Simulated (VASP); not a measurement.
# From one sheet to two: 1T-MgCl2 monolayer, part 3 of 5

What are the lattice, gap and band positions of 1T-MgCl2 monolayer, and what does a second sheet change?

VASP 6.6.1; optB86b-vdW; plane waves and PAW (Mg, Cl).

So far, gap on the k-mesh (eV): step 2 (relaxing the monolayer) 6.02; step 3 (a second relaxation) 6.02.

### Step 5. The slab in a field, field -0.1

A field across the slab, with the atoms held, gives the electronic response: the dipole changes linearly with the field, and the energy has a linear term from the slab's own dipole and a quadratic one from its polarisability.

Contents of INCAR:

```
SYSTEM = MgCl2
PREC = Normal
ENCUT = 350
EDIFF = 1E-06
NELM = 120
ISMEAR = 0
SIGMA = 0.03
LREAL = .FALSE.
ALGO = Fast
GGA = MK
AGGAC = 0
LUSE_VDW = .TRUE.
PARAM1 = 0.1234
PARAM2 = 1
LASPH = .TRUE.
NBANDS = 14
LORBIT = 11
LWAVE = .FALSE.
LCHARG = .FALSE.
KPAR = 4
IDIPOL = 3
LDIPOL = .TRUE.
DIPOL = 0.5 0.5 0.5
EFIELD = -0.1
```

Contents of POSCAR:

```
MgCl2
1.0
    3.6180665632      0.0000000000      0.0000000000
   -1.8090332816      3.1333375564      0.0000000000
    0.0000000000      0.0000000000     22.0000000000
Mg Cl
1 2
Direct
    0.0000000000      0.0000000000      0.5000000000
    0.3333333333      0.6666666667      0.4371407221
    0.6666666667      0.3333333333      0.5628592779
```

Contents of KPOINTS:

```
Automatic mesh
0
Gamma
9 9 1
0 0 0
```

PAW data sets: Mg and Cl (PBE family, release 64).

Launch:

```bash
> mpirun -np 4 vasp_std
```

The log of the run:

```text
[... set-up lines as in an earlier step ...]
 entering main loop
       N       E                     dE             d eps       ncg     rms          rms(c)
DAV:   1     0.122031437593E+03    0.12203E+03   -0.40895E+03   344   0.585E+02
DAV:   2     0.105044990076E+02   -0.11153E+03   -0.10406E+03   600   0.139E+02
DAV:   3    -0.597032332763E+01   -0.16475E+02   -0.16399E+02   462   0.670E+01
DAV:   4    -0.633382946995E+01   -0.36351E+00   -0.36336E+00   414   0.123E+01
DAV:   5    -0.634152314995E+01   -0.76937E-02   -0.76928E-02   480   0.179E+00    0.418E+00
RMM:   6    -0.604833326416E+01    0.29319E+00   -0.51558E-01   412   0.356E+00    0.292E+00
RMM:   7    -0.603722230408E+01    0.11111E-01   -0.39476E-01   451   0.314E+00    0.158E+00
RMM:   8    -0.603795847173E+01   -0.73617E-03   -0.62554E-02   418   0.144E+00    0.621E-01
RMM:   9    -0.603507471680E+01    0.28838E-02   -0.61439E-03   438   0.484E-01    0.148E-01
RMM:  10    -0.603514654829E+01   -0.71831E-04   -0.13897E-03   487   0.220E-01    0.108E-01
RMM:  11    -0.603549432970E+01   -0.34778E-03   -0.12243E-03   458   0.198E-01    0.186E-01
RMM:  12    -0.603520702148E+01    0.28731E-03   -0.55508E-04   462   0.129E-01    0.725E-02
RMM:  13    -0.603523400109E+01   -0.26980E-04   -0.21020E-04   461   0.824E-02    0.315E-02
RMM:  14    -0.603527854179E+01   -0.44541E-04   -0.86093E-05   465   0.518E-02    0.622E-03
RMM:  15    -0.603530838208E+01   -0.29840E-04   -0.20707E-05   480   0.268E-02    0.447E-03
RMM:  16    -0.603536062464E+01   -0.52243E-04   -0.21673E-05   475   0.240E-02    0.779E-03
RMM:  17    -0.603536340434E+01   -0.27797E-05   -0.31306E-06   414   0.112E-02    0.619E-03
RMM:  18    -0.603537261737E+01   -0.92130E-05   -0.33862E-06   430   0.962E-03    0.118E-03
RMM:  19    -0.603537771752E+01   -0.51001E-05   -0.16591E-06   397   0.579E-03    0.192E-03
RMM:  20    -0.603537990230E+01   -0.21848E-05   -0.33781E-07   358   0.259E-03    0.990E-04
RMM:  21    -0.603538114940E+01   -0.12471E-05   -0.27633E-07   360   0.244E-03    0.764E-04
RMM:  22    -0.603538185546E+01   -0.70605E-06   -0.79241E-08   322   0.168E-03
   1 F= -.60353819E+01 E0= -.60353819E+01  d E =-.435654E-20
```

The job ended after 52 s (4 MPI ranks of Intel Xeon Platinum 8488C (Sapphire Rapids), shared host; peak memory 1.6 GiB; 3.3 min of CPU time).

Parts of OUTCAR (step 5):

```text
   NELECT =      16.0000    total number of electrons

 dipolmoment           0.000000      0.000000     -0.023671 electrons x Angstroem

 E-fermi :  -5.9287

 k-point     1 :       0.0000    0.0000    0.0000
  band No.  band energies     occupation
    ...
      4      -6.4881      2.00000
      5      -6.4881      2.00000
      6      -6.4696      2.00000
      7      -6.1163      2.00000
      8      -6.1163      2.00000
      9      -0.1076      0.00000
     10       1.0112      0.00000
     11       1.4040      0.00000
     12       1.7903      0.00000
     13       2.0512      0.00000
    ...

Total vdW correction in eV:      3.8148876

  Total        0.0411850      0.0411850     -0.0552922      0.0000000      0.0000000      0.0000000
  in kB        0.2645716      0.2645716     -0.3551958      0.0000000      0.0000000      0.0000000
  external PRESSURE =       0.0579824 kB  Pullay stress =       0.0000000 kB

 POSITION                                       TOTAL-FORCE (eV/Angst)
 -----------------------------------------------------------------------------------
      0.00000      0.00000     11.00000        -0.000000      0.000000      0.056853
     -0.00000      2.08889      9.61710         0.000000      0.000000     -0.017056
      1.80903      1.04445     12.38290        -0.000000     -0.000000     -0.039797
 -----------------------------------------------------------------------------------
    total drift:                                0.000000      0.000001     -0.000382

  FREE ENERGIE OF THE ION-ELECTRON SYSTEM (eV)
  ---------------------------------------------------
  free  energy   TOTEN  =        -6.0353818555 eV

  energy  without entropy=       -6.0353818555  energy(sigma->0) =       -6.03538186

Total vdW correction in eV:      3.8148993

 vacuum level on the upper side and lower side of the slab         2.783         1.066

[... 8 parts as in an earlier step ...]

[... 9 further parts left out ...]
```

Numbers from this step:

- electronic steps: 22
- free energy (TOTEN): -6.035 eV
- Fermi energy: -5.929 eV
- dipole moment: 0, 0, -0.02367 e·Å
- gap on the k-mesh: 6.009 eV
- least direct gap on the k-mesh: 6.009 eV

Force by atom:

```tsv
atom	x (eV/Å)	y (eV/Å)	z (eV/Å)	size
Mg1	0.0000	0.0000	0.0569	0.0569
Cl2	0.0000	0.0000	-0.0171	0.0171
Cl3	0.0000	0.0000	-0.0398	0.0398
```

VASP counts the dipole in electrons times Å, so a positive number points the physical dipole along −c. A positive EFIELD is likewise a physical field along −c.

Energy at zero smearing: -6.03538 eV.

### Step 6. The slab in a field, field 0.1

INCAR: that of step 5 with these lines changed.

```diff
@@ -23,2 +23,2 @@
 DIPOL = 0.5 0.5 0.5
-EFIELD = -0.1
+EFIELD = 0.1
```

POSCAR is that of step 5.

KPOINTS is that of step 5.

Launch:

```bash
> mpirun -np 4 vasp_std
```

The log of the run:

```text
[... set-up lines as in an earlier step ...]
 entering main loop
       N       E                     dE             d eps       ncg     rms          rms(c)
DAV:   1     0.121948922439E+03    0.12195E+03   -0.40900E+03   344   0.585E+02
DAV:   2     0.105789143446E+02   -0.11137E+03   -0.10402E+03   606   0.139E+02
DAV:   3    -0.597019089028E+01   -0.16549E+02   -0.16473E+02   462   0.668E+01
DAV:   4    -0.633400378474E+01   -0.36381E+00   -0.36365E+00   432   0.122E+01
[...]
RMM:  20    -0.603537985945E+01   -0.18986E-05   -0.36038E-07   360   0.292E-03    0.775E-04
RMM:  21    -0.603538118286E+01   -0.13234E-05   -0.26203E-07   367   0.244E-03    0.664E-04
RMM:  22    -0.603538205319E+01   -0.87033E-06   -0.10894E-07   335   0.173E-03
   1 F= -.60353821E+01 E0= -.60353821E+01  d E =-.174963E-13
```

It took 51 s on 4 MPI ranks; peak memory 1.6 GiB.

OUTCAR, selected parts (step 6):

```text
  Total        0.0405986      0.0405986     -0.0559846     -0.0000000      0.0000000      0.0000000
  in kB        0.2608044      0.2608044     -0.3596436     -0.0000000      0.0000000      0.0000000
  external PRESSURE =       0.0539884 kB  Pullay stress =       0.0000000 kB

 POSITION                                       TOTAL-FORCE (eV/Angst)
 -----------------------------------------------------------------------------------
      0.00000      0.00000     11.00000        -0.000000      0.000000     -0.056859
     -0.00000      2.08889      9.61710        -0.000000     -0.000000      0.039967
      1.80903      1.04445     12.38290         0.000000     -0.000000      0.016892
 -----------------------------------------------------------------------------------
    total drift:                               -0.000000     -0.000001      0.000432

  FREE ENERGIE OF THE ION-ELECTRON SYSTEM (eV)
  ---------------------------------------------------
  free  energy   TOTEN  =        -6.0353820532 eV

  energy  without entropy=       -6.0353820532  energy(sigma->0) =       -6.03538205

[... 2 parts as in an earlier step ...]

[... 1 further part left out ...]
[key lines of the parts left out:]
E-fermi :  -5.9696
```

This step gave:

* Fermi energy: -5.970 eV
* dipole moment: 0, 0, 0.02367 e·Å
* gap on the k-mesh: 6.008 eV
* least direct gap on the k-mesh: 6.008 eV

Energy at zero smearing: -6.03538 eV.

### Step 7. A rigid stacking

System of this step: bilayer of 1T-MgCl2 monolayer. The cell holds 6 atoms: 2 Mg and 4 Cl. Cell: a = 3.618 Å, b = 3.618 Å, c = 25.632 Å, α = 90.0°, β = 90.0°, γ = 120.0°. upper sheet same orientation, shifted by (0.00, 0.00). Vacuum lies along c.

Two rigid sheets are set at a typed distance in several high-symmetry stackings, to find where to start. The upper sheet is shifted or turned in the plane and never flipped over.

INCAR: that of step 6 with these lines changed.

```diff
@@ -3,3 +3,3 @@
 ENCUT = 350
-EDIFF = 1E-06
+EDIFF = 1E-05
 NELM = 120
@@ -15,3 +15,3 @@
 LASPH = .TRUE.
-NBANDS = 14
+NBANDS = 22
 LORBIT = 11
@@ -23,2 +23 @@
 DIPOL = 0.5 0.5 0.5
-EFIELD = 0.1
```

Contents of POSCAR:

```
MgCl2
1.0
    3.6180665632      0.0000000000      0.0000000000
   -1.8090332816      3.1333375564      0.0000000000
    0.0000000000      0.0000000000     25.6316164552
Mg Cl
2 4
Direct
    0.0000000000      0.0000000000      0.3855747500
    0.0000000000      0.0000000000      0.6144252500
    0.3333333300      0.6666666700      0.3316216900
    0.6666666700      0.3333333300      0.4395278100
    0.3333333300      0.6666666700      0.5604721900
    0.6666666700      0.3333333300      0.6683783100
```

KPOINTS is that of step 6.

Launch:

```bash
> mpirun -np 4 vasp_std
```

The log of the run:

```text
[banner, memory and clock lines left out]
running    4 mpi-ranks, on    1 nodes
 distrk:  each k-point on    1 cores,    4 groups
 distr:  one band on    1 cores,    1 groups

 POSCAR found type information on POSCAR MgCl
 POSCAR found :  2 types and       6 ions
 [... a notice as in an earlier step ...]

 [... a notice as in an earlier step ...]

 LDA part: xc-table for (Slater+PW92), standard interpolation
 POSCAR, INCAR and KPOINTS ok, starting setup
 FFT: planning ... GRIDC
 FFT: planning ... GRID_SOFT
 FFT: planning ... GRID
 WAVECAR not read
 entering main loop
       N       E                     dE             d eps       ncg     rms          rms(c)
DAV:   1     0.250864351845E+03    0.25086E+03   -0.94420E+03   528   0.813E+02
DAV:   2     0.243415286390E+02   -0.22652E+03   -0.21627E+03   802   0.191E+02
DAV:   3    -0.119317881074E+02   -0.36273E+02   -0.36113E+02   654   0.893E+01
DAV:   4    -0.128248008078E+02   -0.89301E+00   -0.89188E+00   648   0.177E+01
DAV:   5    -0.128474228215E+02   -0.22622E-01   -0.22619E-01   678   0.279E+00    0.594E+00
RMM:   6    -0.122715925855E+02    0.57583E+00   -0.10911E+00   578   0.459E+00    0.412E+00
RMM:   7    -0.122540796946E+02    0.17513E-01   -0.88570E-01   622   0.413E+00    0.221E+00
RMM:   8    -0.122546129412E+02   -0.53325E-03   -0.16478E-01   587   0.200E+00    0.999E-01
RMM:   9    -0.122470753293E+02    0.75376E-02   -0.15519E-02   657   0.674E-01    0.250E-01
RMM:  10    -0.122473627874E+02   -0.28746E-03   -0.24528E-03   700   0.268E-01    0.216E-01
RMM:  11    -0.122478532026E+02   -0.49042E-03   -0.66439E-03   662   0.361E-01    0.206E-01
RMM:  12    -0.122526419443E+02   -0.47887E-02   -0.13137E-02   664   0.509E-01    0.692E-01
RMM:  13    -0.122506741344E+02    0.19678E-02   -0.99052E-04   656   0.181E-01    0.592E-01
RMM:  14    -0.122498662661E+02    0.80787E-03   -0.42899E-04   660   0.109E-01    0.521E-01
RMM:  15    -0.122496415968E+02    0.22467E-03   -0.12706E-04   618   0.614E-02    0.499E-01
RMM:  16    -0.122494882947E+02    0.15330E-03   -0.48133E-05   590   0.374E-02    0.474E-01
RMM:  17    -0.122477717842E+02    0.17165E-02   -0.28647E-03   887   0.227E-01    0.220E-01
RMM:  18    -0.122477072291E+02    0.64555E-04   -0.60988E-05   614   0.390E-02    0.203E-01
RMM:  19    -0.122476546987E+02    0.52530E-04   -0.47118E-05   607   0.329E-02    0.184E-01
RMM:  20    -0.122475695698E+02    0.85129E-04   -0.47297E-05   612   0.318E-02    0.160E-01
RMM:  21    -0.122473514601E+02    0.21811E-03   -0.79480E-04   816   0.121E-01    0.363E-02
RMM:  22    -0.122473798505E+02   -0.28390E-04   -0.77206E-05   666   0.435E-02    0.385E-03
RMM:  23    -0.122473852118E+02   -0.53612E-05   -0.75579E-06   466   0.175E-02
   1 F= -.12247385E+02 E0= -.12247385E+02  d E =-.764784E-14
```

Wall time 65 s (4 MPI ranks); peak memory 1.7 GiB; 4.2 min of CPU time.

OUTCAR, selected parts (step 7):

```text
   k-points           NKPTS =     12   k-points in BZ     NKDIM =     12   number of bands    NBANDS=     22

   ENCUT  =  350.0 eV  25.72 Ry    5.07 a.u.   5.52  5.52 39.10*2*pi/ulx,y,z

   NELECT =      32.0000    total number of electrons

 E-fermi :  -4.3430

 k-point     1 :       0.0000    0.0000    0.0000
  band No.  band energies     occupation
    ...
     12      -4.5613      2.00000
     13      -4.5605      2.00000
     14      -4.5605      2.00000
     15      -4.5243      2.00000
     16      -4.5242      2.00000
     17       1.3858      0.00000
     18       1.8493      0.00000
     19       2.7255      0.00000
     20       2.8357      0.00000
     21       3.1831      0.00000
    ...

Total vdW correction in eV:      7.3307130

  Total        0.0952425      0.0952425     -0.1479251      0.0000000     -0.0000000      0.0000000
  in kB        0.5251477      0.5251477     -0.8156290      0.0000000     -0.0000000      0.0000000
  external PRESSURE =       0.0782221 kB  Pullay stress =       0.0000000 kB

 POSITION                                       TOTAL-FORCE (eV/Angst)
 -----------------------------------------------------------------------------------
      0.00000      0.00000      9.88290         0.000000      0.000000      0.001453
      0.00000      0.00000     15.74871         0.000000      0.000000     -0.001453
     -0.00000      2.08889      8.50000         0.000000     -0.000000      0.013115
      1.80903      1.04445     11.26581        -0.000000      0.000000     -0.007333
     -0.00000      2.08889     14.36581         0.000000      0.000000      0.007333
      1.80903      1.04445     17.13162        -0.000000      0.000000     -0.013115
 -----------------------------------------------------------------------------------
    total drift:                                0.000000      0.000000     -0.000000

  FREE ENERGIE OF THE ION-ELECTRON SYSTEM (eV)
  ---------------------------------------------------
  free  energy   TOTEN  =       -12.2473852118 eV

  energy  without entropy=      -12.2473852118  energy(sigma->0) =      -12.24738521

Total vdW correction in eV:      7.3308146

 vacuum level on the upper side and lower side of the slab         3.027         3.027

[... 3 parts as in an earlier step ...]

[... 13 further parts left out ...]
```

Numbers from this step:

* electronic steps: 23
* electrons: 32
* free energy (TOTEN): -12.25 eV
* Fermi energy: -4.343 eV
* dipole moment: 0, 0, 0 e·Å
* gap on the k-mesh: 5.881 eV
* least direct gap on the k-mesh: 5.91 eV

Energy at zero smearing: -12.24739 eV.

### Step 8. A rigid stacking

INCAR is that of step 7.

Contents of POSCAR:

```
MgCl2
1.0
    3.6180665632      0.0000000000      0.0000000000
   -1.8090332816      3.1333375564      0.0000000000
    0.0000000000      0.0000000000     25.6316164552
Mg Cl
2 4
Direct
    0.0000000000      0.0000000000      0.3855747500
    0.3333333300      0.6666666700      0.6144252500
    0.3333333300      0.6666666700      0.3316216900
    0.6666666700      0.3333333300      0.4395278100
    0.6666666700      0.3333333300      0.5604721900
    0.0000000000      1.0000000000      0.6683783100
```

KPOINTS is that of step 7.

Launch:

```bash
> mpirun -np 4 vasp_std
```

The log of the run:

```text
[... set-up lines as in an earlier step ...]
 entering main loop
       N       E                     dE             d eps       ncg     rms          rms(c)
DAV:   1     0.252606153473E+03    0.25261E+03   -0.94210E+03   528   0.812E+02
DAV:   2     0.244533789785E+02   -0.22815E+03   -0.21773E+03   842   0.191E+02
DAV:   3    -0.118143413742E+02   -0.36268E+02   -0.36100E+02   672   0.898E+01
DAV:   4    -0.127113922776E+02   -0.89705E+00   -0.89589E+00   642   0.178E+01
[...]
RMM:  17    -0.121243793995E+02   -0.21086E-04   -0.58568E-05   640   0.430E-02    0.949E-03
RMM:  18    -0.121243962579E+02   -0.16858E-04   -0.17553E-05   458   0.229E-02    0.324E-02
RMM:  19    -0.121243981198E+02   -0.18620E-05   -0.25176E-06   447   0.955E-03
   1 F= -.12124398E+02 E0= -.12124398E+02  d E =-.151151E-19
```

Wall time 52 s (4 MPI ranks); peak memory 1.7 GiB; 3.4 min of CPU time.

Parts of OUTCAR (step 8):

```text
  Total       -0.1066205     -0.1066205      1.1656448      0.0000000      0.0000000      0.0000000
  in kB       -0.5878838     -0.5878838      6.4271297      0.0000000      0.0000000      0.0000000
  external PRESSURE =       1.7504540 kB  Pullay stress =       0.0000000 kB

 POSITION                                       TOTAL-FORCE (eV/Angst)
 -----------------------------------------------------------------------------------
      0.00000      0.00000      9.88290         0.000000      0.000000     -0.037169
     -0.00000      2.08889     15.74871        -0.000000      0.000000      0.037169
     -0.00000      2.08889      8.50000        -0.000000      0.000000      0.013201
      1.80903      1.04445     11.26581        -0.000000     -0.000000     -0.380207
      1.80903      1.04445     14.36581         0.000000      0.000000      0.380207
      0.00000      0.00000     17.13162         0.000000     -0.000000     -0.013201
 -----------------------------------------------------------------------------------
    total drift:                               -0.000019      0.000011     -0.000001

  FREE ENERGIE OF THE ION-ELECTRON SYSTEM (eV)
  ---------------------------------------------------
  free  energy   TOTEN  =       -12.1243981198 eV

  energy  without entropy=      -12.1243981198  energy(sigma->0) =      -12.12439812

[... 2 parts as in an earlier step ...]

[... 1 further part left out ...]
[key lines of the parts left out:]
E-fermi :  -4.1058
```

Energy at zero smearing: -12.12440 eV.

### Step 9. A rigid stacking

INCAR is that of step 8.

Contents of POSCAR:

```
MgCl2
1.0
    3.6180665632      0.0000000000      0.0000000000
   -1.8090332816      3.1333375564      0.0000000000
    0.0000000000      0.0000000000     25.6316164552
Mg Cl
2 4
Direct
    0.0000000000      0.0000000000      0.3855747500
    0.6666666700      0.3333333300      0.6144252500
    0.3333333300      0.6666666700      0.3316216900
    0.6666666700      0.3333333300      0.4395278100
    1.0000000000      0.0000000000      0.5604721900
    0.3333333300      0.6666666700      0.6683783100
```

KPOINTS is that of step 8.

Launch:

```bash
> mpirun -np 4 vasp_std
```

The log of the run:

```text
[... set-up lines as in an earlier step ...]
 entering main loop
       N       E                     dE             d eps       ncg     rms          rms(c)
DAV:   1     0.250400276506E+03    0.25040E+03   -0.94398E+03   528   0.812E+02
DAV:   2     0.253146535958E+02   -0.22509E+03   -0.21303E+03   806   0.193E+02
DAV:   3    -0.118782942169E+02   -0.37193E+02   -0.37040E+02   660   0.900E+01
DAV:   4    -0.128234568213E+02   -0.94516E+00   -0.94391E+00   648   0.182E+01
[...]
RMM:  21    -0.122466001521E+02    0.15750E-03   -0.28300E-04   719   0.724E-02    0.814E-02
RMM:  22    -0.122465555335E+02    0.44619E-04   -0.14255E-04   672   0.523E-02    0.323E-02
RMM:  23    -0.122465533237E+02    0.22098E-05   -0.27974E-05   487   0.264E-02
   1 F= -.12246553E+02 E0= -.12246553E+02  d E =-.273042E-14
```

Elapsed: 64 s, on 4 MPI ranks; peak memory 1.7 GiB; 4.2 min of CPU time.

OUTCAR, selected parts (step 9):

```text
  Total        0.0522378      0.0522378     -0.1795740      0.0000000     -0.0000000      0.0000000
  in kB        0.2880289      0.2880289     -0.9901350      0.0000000     -0.0000000      0.0000000
  external PRESSURE =      -0.1380257 kB  Pullay stress =       0.0000000 kB

 POSITION                                       TOTAL-FORCE (eV/Angst)
 -----------------------------------------------------------------------------------
      0.00000      0.00000      9.88290        -0.000000     -0.000000      0.003324
      1.80903      1.04445     15.74871         0.000000     -0.000000     -0.003324
     -0.00000      2.08889      8.50000        -0.000000      0.000000      0.012437
      1.80903      1.04445     11.26581        -0.000000     -0.000000     -0.013528
      0.00000      0.00000     14.36581         0.000000     -0.000000      0.013528
     -0.00000      2.08889     17.13162         0.000000     -0.000000     -0.012437
 -----------------------------------------------------------------------------------
    total drift:                                0.000019     -0.000011      0.000001

  FREE ENERGIE OF THE ION-ELECTRON SYSTEM (eV)
  ---------------------------------------------------
  free  energy   TOTEN  =       -12.2465533237 eV

  energy  without entropy=      -12.2465533237  energy(sigma->0) =      -12.24655332

[... 2 parts as in an earlier step ...]

[... 1 further part left out ...]
[key lines of the parts left out:]
E-fermi :  -4.3419
```

Energy at zero smearing: -12.24655 eV.

[end of part 3 of 5]

[Lines on the potential files, build, host, timing and source positions are cut from VASP's logs without a mark.]

[Logs are printed without paths, hosts, clocks, repeated set-up lines and the standing remarks that a program may print on its own settings, such as how far it seeks lower states.]

[Hosts, paths, dates, database ids (printed as entryN), source tags and the programs' standing remarks are cut or masked in the printed files.]

[Runs that stopped without an error message from VASP are left out.]

[In band tables of VASP the shares of atoms and orbitals are scaled to a sum of 1 inside the atoms' spheres.]
